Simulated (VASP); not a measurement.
All values below come from PBE GGA, VASP's PBE PAW potentials (set 64) (plane waves; VASP).

A VASP calculation is set up with these files.

File POSCAR:
```
NaCl
3.9955690
  0.0000000000   0.7035446322   0.7106511437
  0.7035446322   0.0000000000   0.7106511437
  0.7035446322   0.7035446322   0.0000000000
Na Cl
1 1
Cartesian
  0.0000000000   0.0000000000   0.0000000000
  0.7035446322   0.7035446322   0.7106511437
```

**INCAR**
```
ALGO  =  Normal
EDIFF  =  1E-7
ENCUT  =  480
GGA  =  PE
ISIF  =  2
ISMEAR  =  0
LASPH  =  .TRUE.
LCHARG  =  .FALSE.
LREAL  =  .FALSE.
LWAVE  =  .FALSE.
NELM  =  100
PREC  =  Accurate
SIGMA  =  0.05
SYSTEM  =  NaCl
```

File KPOINTS:
```
Automatic mesh
0
Gamma
8 8 8
0 0 0
```

POTCAR, in this order: Na_pv Cl (PBE.64 set). Program: vasp_std.

Q: Predict the energy per atom (σ→0), band gap (on the k-mesh).

A: 
```yaml
energy per atom (σ→0): -3.387 eV/atom
band gap (on the k-mesh): 5.10 eV
```

OSZICAR:
```
...
DAV:   9    -0.677389892255E+01    0.60379E-04   -0.19602E-04  1610   0.137E-01    0.135E-01
DAV:  10    -0.677404435076E+01   -0.14543E-03   -0.31820E-04  1361   0.162E-01    0.496E-02
DAV:  11    -0.677403660945E+01    0.77413E-05   -0.19397E-05  1538   0.449E-02    0.918E-03
DAV:  12    -0.677403703617E+01   -0.42672E-06   -0.15306E-06  1379   0.137E-02    0.116E-03
DAV:  13    -0.677403743828E+01   -0.40211E-06   -0.23505E-07  1400   0.375E-03    0.222E-03
DAV:  14    -0.677403727947E+01    0.15882E-06   -0.34292E-08   871   0.117E-03    0.388E-04
DAV:  15    -0.677403728248E+01   -0.30100E-08   -0.17373E-09   739   0.517E-04
   1 F= -.67740373E+01 E0= -.67740373E+01  d E =-.429026E-16
```

The compound is NaCl in the rock salt structure. This cell was strained or had an atom moved on purpose.
